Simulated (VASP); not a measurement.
OSZICAR of a VASP run on Hf$_{32}$NO$_{63}$:

**OSZICAR**
```
...
RMM:   6    -0.974091967606E+03   -0.53871E-04   -0.26629E-03   714   0.643E-02    0.994E-02
RMM:   7    -0.974092018983E+03   -0.51377E-04   -0.43892E-04   648   0.305E-02    0.452E-02
RMM:   8    -0.974092012101E+03    0.68826E-05   -0.11148E-04   585   0.156E-02    0.148E-02
RMM:   9    -0.974092013698E+03   -0.15977E-05   -0.29679E-05   398   0.720E-03
  50 F= -.97409201E+03 E0= -.97409040E+03  d E =-.105568E+00
       N       E                     dE             d eps       ncg     rms          rms(c)
DAV:   1    -0.974069638454E+03    0.22374E-01   -0.14291E+01   656   0.798E+00    0.964E-01
RMM:   2    -0.974094421932E+03   -0.24783E-01   -0.28217E-01   612   0.102E+00    0.408E-01
RMM:   3    -0.974095353722E+03   -0.93179E-03   -0.35718E-02   672   0.295E-01    0.234E-01
RMM:   4    -0.974095126825E+03    0.22690E-03   -0.56974E-03   649   0.117E-01    0.960E-02
RMM:   5    -0.974095236277E+03   -0.10945E-03   -0.14603E-03   715   0.474E-02    0.791E-02
RMM:   6    -0.974095229556E+03    0.67208E-05   -0.19405E-04   631   0.203E-02    0.433E-02
RMM:   7    -0.974095237832E+03   -0.82757E-05   -0.56171E-05   506   0.107E-02
  51 F= -.97409524E+03 E0= -.97409506E+03  d E =-.108792E+00
       N       E                     dE             d eps       ncg     rms          rms(c)
DAV:   1    -0.974076501132E+03    0.18728E-01   -0.52005E+01   628   0.151E+01    0.170E+00
RMM:   2    -0.974168099699E+03   -0.91599E-01   -0.10512E+00   612   0.194E+00    0.728E-01
RMM:   3    -0.974171049579E+03   -0.29499E-02   -0.12460E-01   672   0.566E-01    0.449E-01
RMM:   4    -0.974169610021E+03    0.14396E-02   -0.19545E-02   641   0.223E-01    0.197E-01
RMM:   5    -0.974169897133E+03   -0.28711E-03   -0.55597E-03   709   0.964E-02    0.122E-01
RMM:   6    -0.974169925903E+03   -0.28770E-04   -0.80584E-04   647   0.414E-02    0.723E-02
RMM:   7    -0.974169947518E+03   -0.21615E-04   -0.19858E-04   658   0.197E-02    0.296E-02
RMM:   8    -0.974169942664E+03    0.48536E-05   -0.60032E-05   522   0.118E-02
  52 F= -.97416994E+03 E0= -.97416994E+03  d E =-.747048E-01
       N       E                     dE             d eps       ncg     rms          rms(c)
DAV:   1    -0.974052209331E+03    0.11774E+00   -0.86123E+01   620   0.195E+01    0.220E+00
RMM:   2    -0.974210820725E+03   -0.15861E+00   -0.18120E+00   612   0.255E+00    0.953E-01
RMM:   3    -0.974216337306E+03   -0.55166E-02   -0.21439E-01   673   0.752E-01    0.601E-01
RMM:   4    -0.974213555733E+03    0.27816E-02   -0.33206E-02   637   0.296E-01    0.250E-01
RMM:   5    -0.974214096965E+03   -0.54123E-03   -0.95864E-03   719   0.128E-01    0.142E-01
RMM:   6    -0.974214170704E+03   -0.73740E-04   -0.16377E-03   623   0.618E-02    0.831E-02
RMM:   7    -0.974214180200E+03   -0.94954E-05   -0.37513E-04   685   0.266E-02    0.396E-02
RMM:   8    -0.974214170980E+03    0.92196E-05   -0.12277E-04   588   0.166E-02    0.137E-02
RMM:   9    -0.974214172654E+03   -0.16741E-05   -0.28306E-05   392   0.701E-03
  53 F= -.97421417E+03 E0= -.97421417E+03  d E =-.118935E+00
       N       E                     dE             d eps       ncg     rms          rms(c)
DAV:   1    -0.974234172511E+03   -0.20002E-01   -0.48474E+01   620   0.146E+01    0.182E+00
RMM:   2    -0.974319942549E+03   -0.85770E-01   -0.10143E+00   612   0.191E+00    0.778E-01
RMM:   3    -0.974321590214E+03   -0.16477E-02   -0.11862E-01   672   0.557E-01    0.476E-01
RMM:   4    -0.974320003856E+03    0.15864E-02   -0.20911E-02   638   0.228E-01    0.180E-01
RMM:   5    -0.974320387649E+03   -0.38379E-03   -0.58161E-03   728   0.958E-02    0.106E-01
RMM:   6    -0.974320413430E+03   -0.25781E-04   -0.99969E-04   614   0.485E-02    0.565E-02
RMM:   7    -0.974320406745E+03    0.66852E-05   -0.20717E-04   638   0.201E-02    0.243E-02
RMM:   8    -0.974320405500E+03    0.12451E-05   -0.58829E-05   490   0.107E-02
  54 F= -.97432041E+03 E0= -.97432041E+03  d E =-.106233E+00
       N       E                     dE             d eps       ncg     rms          rms(c)
DAV:   1    -0.974144446286E+03    0.17596E+00   -0.11763E+02   620   0.227E+01    0.284E+00
RMM:   2    -0.974372961247E+03   -0.22851E+00   -0.26827E+00   612   0.304E+00    0.124E+00
RMM:   3    -0.974378872814E+03   -0.59116E-02   -0.31412E-01   674   0.909E-01    0.783E-01
RMM:   4    -0.974373856091E+03    0.50167E-02   -0.54113E-02   628   0.380E-01    0.285E-01
RMM:   5    -0.974374954994E+03   -0.10989E-02   -0.15776E-02   731   0.158E-01    0.165E-01
RMM:   6    -0.974374976920E+03   -0.21926E-04   -0.27524E-03   616   0.798E-02    0.923E-02
RMM:   7    -0.974374982376E+03   -0.54558E-05   -0.52616E-04   672   0.324E-02    0.422E-02
RMM:   8    -0.974374976802E+03    0.55746E-05   -0.16181E-04   608   0.182E-02    0.152E-02
RMM:   9    -0.974374980786E+03   -0.39847E-05   -0.33295E-05   410   0.768E-03
  55 F= -.97437498E+03 E0= -.97437498E+03  d E =-.160808E+00
       N       E                     dE             d eps       ncg     rms          rms(c)
DAV:   1    -0.974398842346E+03   -0.23866E-01   -0.18630E+01   648   0.898E+00    0.978E-01
RMM:   2    -0.974431485284E+03   -0.32643E-01   -0.37238E-01   612   0.113E+00    0.439E-01
RMM:   3    -0.974432719812E+03   -0.12345E-02   -0.44210E-02   680   0.328E-01    0.275E-01
RMM:   4    -0.974432086495E+03    0.63332E-03   -0.66266E-03   632   0.131E-01    0.930E-02
RMM:   5    -0.974432247753E+03   -0.16126E-03   -0.19785E-03   732   0.545E-02    0.555E-02
RMM:   6    -0.974432257942E+03   -0.10189E-04   -0.25375E-04   620   0.241E-02    0.309E-02
RMM:   7    -0.974432261801E+03   -0.38588E-05   -0.54100E-05   470   0.101E-02
  56 F= -.97443226E+03 E0= -.97443226E+03  d E =-.572810E-01
       N       E                     dE             d eps       ncg     rms          rms(c)
DAV:   1    -0.974197467907E+03    0.23479E+00   -0.16617E+02   620   0.267E+01    0.302E+00
RMM:   2    -0.974559833799E+03   -0.36237E+00   -0.41277E+00   612   0.363E+00    0.141E+00
RMM:   3    -0.974575508095E+03   -0.15674E-01   -0.47509E-01   681   0.109E+00    0.952E-01
RMM:   4    -0.974566537448E+03    0.89706E-02   -0.85380E-02   614   0.484E-01    0.339E-01
RMM:   5    -0.974567376559E+03   -0.83911E-03   -0.20992E-02   721   0.187E-01    0.178E-01
RMM:   6    -0.974567492586E+03   -0.11603E-03   -0.27069E-03   653   0.751E-02    0.106E-01
RMM:   7    -0.974567600520E+03   -0.10793E-03   -0.94825E-04   657   0.419E-02    0.602E-02
RMM:   8    -0.974567562053E+03    0.38467E-04   -0.35137E-04   608   0.285E-02    0.163E-02
RMM:   9    -0.974567567802E+03   -0.57494E-05   -0.63320E-05   493   0.102E-02
  57 F= -.97456757E+03 E0= -.97456757E+03  d E =-.192587E+00
       N       E                     dE             d eps       ncg     rms          rms(c)
DAV:   1    -0.972448231168E+03    0.21193E+01   -0.63850E+02   612   0.520E+01    0.653E+00
RMM:   2    -0.974544769431E+03   -0.20965E+01   -0.24100E+01   612   0.816E+00    0.317E+00
RMM:   3    -0.974695613551E+03   -0.15084E+00   -0.30366E+00   696   0.247E+00    0.257E+00
RMM:   4    -0.974631561673E+03    0.64052E-01   -0.87987E-01   615   0.138E+00    0.133E+00
RMM:   5    -0.974609624327E+03    0.21937E-01   -0.10944E-01   646   0.490E-01    0.592E-01
RMM:   6    -0.974607344635E+03    0.22797E-02   -0.38446E-02   637   0.271E-01    0.243E-01
RMM:   7    -0.974608928118E+03   -0.15835E-02   -0.18982E-02   688   0.164E-01    0.210E-01
RMM:   8    -0.974608347935E+03    0.58018E-03   -0.27262E-03   620   0.753E-02    0.101E-01
RMM:   9    -0.974608293775E+03    0.54160E-04   -0.18065E-03   620   0.534E-02    0.263E-02
RMM:  10    -0.974608302987E+03   -0.92121E-05   -0.25907E-04   601   0.215E-02    0.974E-03
RMM:  11    -0.974608309150E+03   -0.61626E-05   -0.84948E-05   505   0.939E-03
  58 F= -.97460831E+03 E0= -.97460831E+03  d E =-.233328E+00
       N       E                     dE             d eps       ncg     rms          rms(c)
DAV:   1    -0.974367218516E+03    0.24108E+00   -0.13221E+02   628   0.238E+01    0.275E+00
RMM:   2    -0.974622902049E+03   -0.25568E+00   -0.28996E+00   612   0.314E+00    0.125E+00
RMM:   3    -0.974636529274E+03   -0.13627E-01   -0.33972E-01   671   0.941E-01    0.734E-01
RMM:   4    -0.974635232009E+03    0.12973E-02   -0.60499E-02   634   0.392E-01    0.219E-01
RMM:   5    -0.974636407335E+03   -0.11753E-02   -0.13592E-02   739   0.150E-01    0.149E-01
RMM:   6    -0.974636481774E+03   -0.74439E-04   -0.20670E-03   634   0.652E-02    0.691E-02
RMM:   7    -0.974636496706E+03   -0.14932E-04   -0.36191E-04   694   0.266E-02    0.346E-02
RMM:   8    -0.974636488505E+03    0.82011E-05   -0.17847E-04   586   0.176E-02    0.136E-02
RMM:   9    -0.974636491273E+03   -0.27680E-05   -0.24626E-05   379   0.706E-03
  59 F= -.97463649E+03 E0= -.97463649E+03  d E =-.261510E+00
       N       E                     dE             d eps       ncg     rms          rms(c)
DAV:   1    -0.974661537310E+03   -0.25049E-01   -0.62111E+01   620   0.162E+01    0.176E+00
RMM:   2    -0.974786633127E+03   -0.12510E+00   -0.14260E+00   612   0.209E+00    0.823E-01
RMM:   3    -0.974793103925E+03   -0.64708E-02   -0.15685E-01   681   0.615E-01    0.563E-01
RMM:   4    -0.974790844832E+03    0.22591E-02   -0.32646E-02   614   0.303E-01    0.189E-01
RMM:   5    -0.974790765632E+03    0.79200E-04   -0.73923E-03   681   0.116E-01    0.999E-02
RMM:   6    -0.974790881479E+03   -0.11585E-03   -0.15485E-03   698   0.477E-02    0.612E-02
RMM:   7    -0.974790911109E+03   -0.29631E-04   -0.22667E-04   636   0.194E-02    0.339E-02
RMM:   8    -0.974790904569E+03    0.65404E-05   -0.83585E-05   534   0.141E-02
  60 F= -.97479090E+03 E0= -.97479090E+03  d E =-.154413E+00
```

**Question.** Which electronic solver shows in the log?

**Answer.** There are two: each ionic step shown in full opens with one blocked Davidson step (DAV) and goes on with RMM-DIIS (RMM). The INCAR had ALGO = Fast.

**Question.** Can the final energy be trusted as converged?

**Answer.** The run did not converge; its last values are not results. It stopped with EDIFF = 1E-5, NELM = 100, NSW = 60 and EDIFFG = -0.03 after 60 ionic steps (PBE GGA, plane waves, VASP's PBE PAW potentials (set 64)). The run did not end as a converged relaxation.  The cell is charged, with a uniform compensating background. The supercell is sampled at Γ alone, which is coarse: total energies, pressure and levels can be off, energies of defects by several tenths of an eV.

The cell is a supercell with a defect, built from HfO2 (fluorite, the high-temperature cubic form, which is unstable at 0 K; the monoclinic form is the stable one): N_O, charge +1. The run is not spin-polarised, so no state with unpaired spins was tried.
